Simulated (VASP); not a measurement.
# BiAs (R-3m) in VASP: notebook

The runs below take BiAs through single point, relaxation of cell and atoms, with PBE+D3(BJ).

All numbers are computed with VASP 6.6.1; they aren't measurements. Logs are shortened: lines on timing, memory, paths and dates and some standing lists are left out, and cuts for length are marked.

**1. The cell of the first run**

The typed cell holds 2 atoms: a = 4.208 Å, b = 4.208 Å, c = 4.208 Å, α = 59.98°, β = 59.98°, γ = 59.98°.

**2. Single point, PBE+D3(BJ)**

File INCAR:

```
PREC = Accurate
ENCUT = 520
EDIFF = 1E-6
ISMEAR = 0
SIGMA = 0.01
LREAL = False
LASPH = True
NELM = 60
ALGO = Normal
ISIF = 2
LWAVE = False
LCHARG = False
GGA = PE
IVDW = 12
NBANDS = 17
```

File KPOINTS:

```
Automatic mesh
0
Gamma
  9 9 9
```

File POSCAR:

```
BiAs
1.0
    2.1036097897      1.2145196783      3.4367338858
   -2.1036097897      1.2145196783      3.4367338858
    0.0000000000     -2.4290393567      3.4367338858
Bi As
1 1
Direct
    0.5000000000      0.5000000000      0.5000000000
    0.0000000000      0.0000000000      0.0000000000
```

Potentials or basis: VASP PAW PBE potentials, release 64 (Bi_d, As).

Launch:

```bash
> cat potpaw_PBE.64/Bi_d/POTCAR potpaw_PBE.64/As/POTCAR > POTCAR
> mpirun -np 1 vasp_std > vasp.out
```

OUTCAR:

```text
PREC = Accurate
   ENCUT = 520
   EDIFF = 1E-6
   ISMEAR = 0
   LREAL = False
   LASPH = True
   NELM = 60
   ISIF = 2
   GGA = PE
   IVDW = 12
 IVDW          = 12

 ion  position               nearest neighbor table
   1  0.500  0.500  0.500-   2 2.98   2 2.98   2 2.98   2 2.98   2 2.98   2 2.98
   2  0.000  0.000  0.000-   1 2.98   1 2.98   1 2.98   1 2.98   1 2.98   1 2.98

  LATTYP: Found a trigonal (rhomboedric) cell.
 ALAT       =     4.2084880893
 COS(alpha) =     0.5003013716

  Lattice vectors:

 A1 = (   2.1036097897,   1.2145196783,   3.4367338858)
 A2 = (  -2.1036097897,   1.2145196783,   3.4367338858)
 A3 = (   0.0000000000,  -2.4290393567,   3.4367338858)

Analysis of symmetry for initial positions (statically):
=====================================================================
 Subroutine PRICEL returns:
 Original cell was already a primitive cell.

 Routine SETGRP: Setting up the symmetry group for a
 trigonal (rhombohedral) supercell.

 Subroutine GETGRP returns: Found 12 space group operations
 (whereof 12 operations were pure point group operations)
 out of a pool of 12 trial point group operations.

The static configuration has the point symmetry D_3d.

Analysis of symmetry for dynamics (positions and initial velocities):
=====================================================================
 Subroutine PRICEL returns:
 Original cell was already a primitive cell.

 Routine SETGRP: Setting up the symmetry group for a
 trigonal (rhombohedral) supercell.

 Subroutine GETGRP returns: Found 12 space group operations
 (whereof 12 operations were pure point group operations)
 out of a pool of 12 trial point group operations.

The dynamic configuration has the point symmetry D_3d.

 Subroutine INISYM returns: Found 12 space group operations
 (whereof 12 operations are pure point group operations),
 and found     1 'primitive' translations

----------------------------------------------------------------------------------------

                                     Primitive cell

  volume of cell :      52.6826

  direct lattice vectors                    reciprocal lattice vectors
     2.103609790  1.214519678  3.436733886     0.237686667  0.137228461  0.096991313
    -2.103609790  1.214519678  3.436733886    -0.237686667  0.137228461  0.096991313
     0.000000000 -2.429039357  3.436733886     0.000000000 -0.274456923  0.096991313

  length of vectors
     4.208488089  4.208488089  4.208488089     0.291090909  0.291090909  0.291090909

  position of ions in fractional coordinates (direct lattice)
     0.500000000  0.500000000  0.500000000
     0.000000000  0.000000000  0.000000000
[... 79 lines left out ...]
   EDIFFG = 0.1E-04   stopping-criterion for IOM
   NSW    =      0    number of steps for IOM
   IBRION =     -1    ionic relax: 0-MD 1-quasi-New 2-CG
   NFREE  =      0    steps in history (QN), initial steepest desc. (CG)
   ISIF   =      2    stress and relaxation
   ISYM   =      2    0-nonsym 1-usesym 2-fastsym
   POTIM  = 0.5000    time-step for ionic-motion
   TEBEG  =    0.0;   TEEND  =   0.0 temperature during run
   PSTRESS=    0.0 pullay stress
   NELECT =      20.0000    total number of electrons
   NUPDOWN=      -1.0000    fix difference up-down
   EMIN   =  10.00;   EMAX   =-10.00  energy-range for DOS
   EFERMI =   0.00;   METHOD = LEGACY
   ISMEAR =     0;   SIGMA  =   0.01  broadening in eV -4-tet -1-fermi 0-gaus
   EFERMI_NEDOS =   21; number of points for ismear=-14 and -15
   IALGO  =     38    algorithm
   IMIX   =      4    mixing-type and parameters
     AMIX     =   0.40;   BMIX     =  1.00
     AMIX_MAG =   1.60;   BMIX_MAG =  1.00
  volume/ion in A,a.u.               =      26.34       177.76
  Fermi-wavevector in a.u.,A,eV,Ry     =   1.185393  2.240069 19.118331  1.405158
  Thomas-Fermi vector in A             =   2.321588
   LORBIT       =      0    0 simple, 1 ext, 2 COOP (PROOUT), +10 PAW based schemes
   GGA     = PE    functional components
   LHFCALC =     F    Hartree Fock is set to
   AEXX    =    0.0000 exact exchange contribution
   IVDW    =    12    specifies the selected vdW correction
   LEPSILON=     F    determine dielectric tensor
   LRPA    =     F    only Hartree local field effects (RPA)
 non-spin polarized calculation
 Gauss-broadening in eV      SIGMA  =   0.01
  energy-cutoff  :      520.00
  volume of cell :       52.68
 maximum number of plane-waves:      1430
   NGX = 15   NGY = 15   NGZ = 15

 number of electron      20.0000008 magnetization

 Free energy of the ion-electron system (eV)
  ---------------------------------------------------
  ext. energy  EPLUGINS =         0.00000000
  ---------------------------------------------------
  free energy    TOTEN  =        -8.50879716 eV

  energy without entropy =       -8.50879716  energy(sigma->0) =       -8.50879716

 E-fermi :   6.6313     XC(G=0): -10.1031

 val. band max:        6.5225188615   @ k =   0.2222   0.2222   0.1111
 cond. band min:       6.8583166907   @ k =   0.4444   0.0000   0.0000
 fundamental gap:      0.3357978292
 Fermi energy:         6.6313484458

 k-point     1 :       0.0000    0.0000    0.0000
  band No.  band energies     occupation
      1     -16.4293      2.00000
      2     -16.4293      2.00000
      3     -16.4290      2.00000
      4     -16.4290      2.00000
      5     -16.4290      2.00000
      6      -7.2835      2.00000
[... 457 lines left out ...]
      4     -16.4019      2.00000
      5     -16.4019      2.00000
      6      -4.9422      2.00000
[... 9 lines left out ...]
     16      17.8740      0.00000
     17      19.4017      0.00000

 [... further k-points ...]

------------------------ aborting loop because EDIFF is reached ----------------------------------------

 Edisp (eV)   -0.93088

 E8    (eV) :    -0.4326

  FORCE on cell =-STRESS in cart. coord.  units (eV):
  Direction    XX          YY          ZZ          XY          YZ          ZX
  --------------------------------------------------------------------------------------
  -------------------------------------------------------------------------------------
  Total       0.00902     0.00902    -0.00007     0.00000     0.00000     0.00000
  in kB       0.27443     0.27443    -0.00222     0.00000     0.00000     0.00000
  external pressure =        0.18 kB  Pullay stress =        0.00 kB

 VOLUME and BASIS-vectors are now :
 -----------------------------------------------------------------------------
  energy-cutoff  :      520.00
  volume of cell :       52.68
      direct lattice vectors                 reciprocal lattice vectors
     2.103609790  1.214519678  3.436733886     0.237686667  0.137228461  0.096991313
    -2.103609790  1.214519678  3.436733886    -0.237686667  0.137228461  0.096991313
     0.000000000 -2.429039357  3.436733886     0.000000000 -0.274456923  0.096991313

 POSITION                                       TOTAL-FORCE (eV/Angst)
 -----------------------------------------------------------------------------------
      0.00000     -0.00000      5.15510         0.000000      0.000000      0.000000
      0.00000      0.00000      0.00000        -0.000000     -0.000000     -0.000000
 -----------------------------------------------------------------------------------
    total drift:                               -0.000000      0.000000     -0.000000

  FREE ENERGIE OF THE ION-ELECTRON SYSTEM (eV)
  ---------------------------------------------------
  free  energy   TOTEN  =        -9.4396757408 eV

  energy  without entropy=       -9.4396757408  energy(sigma->0) =       -9.43967574
```

OSZICAR:

```text
N       E                     dE             d eps       ncg     rms          rms(c)
DAV:   1     0.147039034047E+03    0.14704E+03   -0.10585E+04  2914   0.128E+03
DAV:   2     0.188470744213E+01   -0.14515E+03   -0.14179E+03  3073   0.328E+02
DAV:   3    -0.844186827173E+01   -0.10327E+02   -0.10236E+02  3645   0.869E+01
DAV:   4    -0.868780671866E+01   -0.24594E+00   -0.24578E+00  3503   0.145E+01
DAV:   5    -0.869667163257E+01   -0.88649E-02   -0.88644E-02  3921   0.262E+00    0.236E+00
DAV:   6    -0.850519436124E+01    0.19148E+00   -0.61984E-01  4351   0.446E+00    0.121E+00
DAV:   7    -0.850776674671E+01   -0.25724E-02   -0.72870E-02  3275   0.123E+00    0.584E-01
DAV:   8    -0.850895897786E+01   -0.11922E-02   -0.68503E-03  3698   0.721E-01    0.873E-02
DAV:   9    -0.850878831644E+01    0.17066E-03   -0.16219E-03  3925   0.273E-01    0.555E-02
DAV:  10    -0.850879948559E+01   -0.11169E-04   -0.14021E-04  3466   0.702E-02    0.327E-02
DAV:  11    -0.850879898408E+01    0.50151E-06   -0.36096E-05  3739   0.358E-02    0.151E-02
DAV:  12    -0.850879720161E+01    0.17825E-05   -0.48105E-06  3455   0.123E-02    0.306E-03
DAV:  13    -0.850879715530E+01    0.46311E-07   -0.69588E-08  1777   0.182E-03
   1 F= -.94396757E+01 E0= -.94396757E+01  d E =-.281873E-55
```

stdout:

```text
POSCAR found type information on POSCAR BiAs
 POSCAR found :  2 types and       2 ions
 scaLAPACK will be used
 LDA part: xc-table for (Slater+PW92), standard interpolation
 POSCAR, INCAR and KPOINTS ok, starting setup
 FFT: planning ... GRIDC
 FFT: planning ... GRID_SOFT
 FFT: planning ... GRID
 WAVECAR not read
 entering main loop
```

It took 44 s on 1 thread of Intel Xeon Platinum 8259CL at 2.50GHz (Skylake/Cascade Lake), shared host; peak memory 0.23 GiB.

Results:

| Quantity | Value |
| --- | --- |
| Free energy | -9.4397 eV |
| Pressure | 0.0 GPa |
| Band gap on the k mesh | 0.34 eV (least direct gap 0.53 eV) |
| Dispersion energy per atom | -0.465 eV |

Levels at points of the mesh, in eV from the valence-band top:
```
           k point  band 7  band 8  band 9  band 10  band 11  band 12  band 13  band 14
(0.00, 0.00, 0.00)   -6.20   -1.51   -1.50    -1.50     3.92     3.92     3.92     5.88
```

Caveat: spin-orbit coupling is left out, which moves the levels of the heavy elements.

**3. Relaxation of cell and atoms, PBE+D3(BJ)**

File INCAR:

```
  PREC = Accurate
  ENCUT = 600
  EDIFF = 1E-6
  ISMEAR = 0
  SIGMA = 0.01
  LREAL = False
  LASPH = True
  NELM = 80
  ALGO = Normal
  ISIF = 3
  LWAVE = False
  LCHARG = False
  GGA = PE
  IVDW = 12
  IBRION = 2
  NSW = 100
  EDIFFG = -0.005
```

KPOINTS is that of step 2.

POSCAR is that of step 2.

Potentials or basis: VASP PAW PBE potentials, release 64 (Bi_d, As).

Launch:

```bash
> cat potpaw_PBE.64/Bi_d/POTCAR potpaw_PBE.64/As/POTCAR > POTCAR
> mpirun -np 1 vasp_std > vasp.out
```

Wall time 4.2 min (1 thread of Intel Xeon Platinum 8259CL at 2.50GHz (Skylake/Cascade Lake), shared host); peak memory 0.28 GiB.

Results (log left out):

```
Free energy                           : -9.4397 eV
Relaxed volume                        : 26.37 Å³/atom
Relaxed cell                          : a = 4.210 Å, b = 4.210 Å, c = 4.210 Å, α = 59.99°, β = 59.99°, γ = 59.99°
Space group after relaxing (to 0.1 Å) : Fm-3m (No. 225)
Energy gained by relaxing             : 0.0 meV/atom
Ionic steps                           : 11
Pressure after relaxing               : 0.0 GPa
Band gap on the k mesh                : 0.34 eV (least direct gap 0.54 eV)
Dispersion energy per atom            : -0.465 eV
```

Final structure:
```xyz
2
Lattice="2.1045 1.2150 3.4374 -2.1045 1.2150 3.4374 0.0000 -2.4301 3.4374" Properties=species:S:1:pos:R:3 pbc="T T T"
Bi    0.0000    0.0000    5.1560
As    0.0000    0.0000    0.0000
```

Levels at points of the mesh, in eV from the valence-band top:
```
           k point  band 8  band 9  band 10  band 11  band 12  band 13
(0.00, 0.00, 0.00)   -1.50   -1.50    -1.50     3.92     3.92     3.92
```

Caveat: spin-orbit coupling is left out, which moves the levels of the heavy elements. A k mesh can miss the band edges.
